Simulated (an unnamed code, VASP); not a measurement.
# One calculation of Si, two programs

File INCAR:

```
SYSTEM = Si
PREC = Accurate
ENCUT = 520
EDIFF = 1E-6
ISMEAR = 0
SIGMA = 0.1
LREAL = .FALSE.
LASPH = .TRUE.
NELM = 100
ALGO = Normal
ISIF = 2
LWAVE = .FALSE.
LCHARG = .TRUE.
LDIPOL = .TRUE.
IDIPOL = 3
DIPOL = 0.5 0.5 0.374
GGA = PE
IVDW = 12
LELF = .TRUE.
LVHAR = .TRUE.
LVACPOTAV = .TRUE.
NBANDS = 16
```

KPOINTS

```
regular mesh
0
G
  9 9 1
  0 0 0
```

The input POSCAR:

```
Si
1.0
    3.8475254730      0.0000000000      0.0000000000
   -1.9237627365      3.3320548013      0.0000000000
    0.0000000000      0.0000000000     18.4415958255
Si
4
Direct
    0.3333333333      0.6666666667      0.2695427207
    0.6666666667      0.3333333333      0.2440135899
    0.3333333333      1.1666666667      0.5038390340
    0.6666666667      0.8333333333      0.4783099031
```

Input for the unnamed code:

```yaml
crystal:
  lattice:
    - [3.847525473, 0.0, 0.0]
    - [-1.9237627365, 3.3320548013, 0.0]
    - [0.0, 0.0, 18.4415958255]
  atoms:
    - { symbol: Si, position: [0.3333333333, 0.6666666667, 0.2695427207] }
    - { symbol: Si, position: [0.6666666667, 0.3333333333, 0.2440135899] }
    - { symbol: Si, position: [0.3333333333, 1.1666666667, 0.503839034] }
    - { symbol: Si, position: [0.6666666667, 0.8333333333, 0.4783099031] }
basis:
  ecutwfc: 420
kpoints:
  mp_grid: { grid: [9, 9, 1] }
hamiltonian:
  xc: pbe
  pseudopotentials: { kind: paw, paw: { folder: soft_1 } }
  dispersion: d3bj
scf:
  occupations: { method: gaussian, width: 0.1 }
output:
  forces: true
  eigenvalues: true
efield:
  axis: 3
  dipole_correction: true
  ramp_width: 0.04
```

Alike in both runs: task single point; functional PBE; dispersion D3(BJ); k mesh 9 × 9 × 1; occupations gaussian, width 0.1 eV; no spin polarisation.

|  | VASP | unnamed code |
| --- | --- | --- |
| version | VASP 6.6.1 | unnamed code |
| potentials or method | VASP PAW PBE potentials, release 64 (Si), cutoff 520 eV | scalar-relativistic, plane waves, PAW |
| valence electrons in the cell | 16 | 16 |

```csv
,VASP,unnamed code,unnamed code less VASP
gap on the k mesh at the Fermi level (eV),0.22,0.22,0.000
least direct gap on the mesh (eV),0.22,0.22,0.000
rms of the force components (eV/Å),0.084,0.086,+0.0016
```

Atom by atom the forces differ by 0.003 eV/Å (rms over components).

How long it took:

- unnamed code: 6.3 s of wall time on 1 thread of an Intel Xeon Platinum 8259CL (Skylake/Cascade Lake), started by `dft run input.yaml --threads 1 --pin off --max-ram 3072MiB --backend cpu --events-out ev --progress --plain --runs-dir out`.

Each time is that of a single run on a host shared with other jobs, which can slow it. A time includes anything else that the run computed. The unnamed code was a development build. These times show the scale of the cost.
